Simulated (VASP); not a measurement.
SbAu2, 3 atoms in the cell. The typed cell holds 3 atoms: a = 4.147 Å, b = 4.161 Å, c = 4.596 Å, α = 89.74°, β = 89.98°, γ = 89.95°. The cell was built by a generator and needn't be a form met in nature. The cell isn't the ideal one: cell strained at random at fixed volume.

```yaml
Program: VASP 6.6.1
Task: optical spectrum
Functional: PW91
Dispersion: D4
Potentials_or_basis: VASP PAW PBE potentials, release 64 (Sb, Au)
Cutoff: 520 eV
k_mesh: 4 × 4 × 4
Occupations: methfessel-paxton, width 0.2 eV
Spin: spin-orbit coupling, no magnetisation
Further_INCAR_settings: ALGO = Normal; EDIFF = 1e-06; NBANDS = 91
```

Potentials or basis: VASP PAW PBE potentials, release 64 (Sb, Au).

The run is started by

```console
$ cat potpaw_PBE.64/Sb/POTCAR potpaw_PBE.64/Au/POTCAR > POTCAR
$ mpirun -np 1 vasp_ncl > vasp.out
```

Hardware: 1 thread of Intel(R) Xeon(R) Platinum 8488C (Sapphire Rapids) (shared host).

Q: How long does it take, and how much memory?

A: It took 7.4 min on 1 thread of Intel(R) Xeon(R) Platinum 8488C (Sapphire Rapids) (shared host), peak memory 0.78 GiB. Counts: scf iterations 13, k points 36.
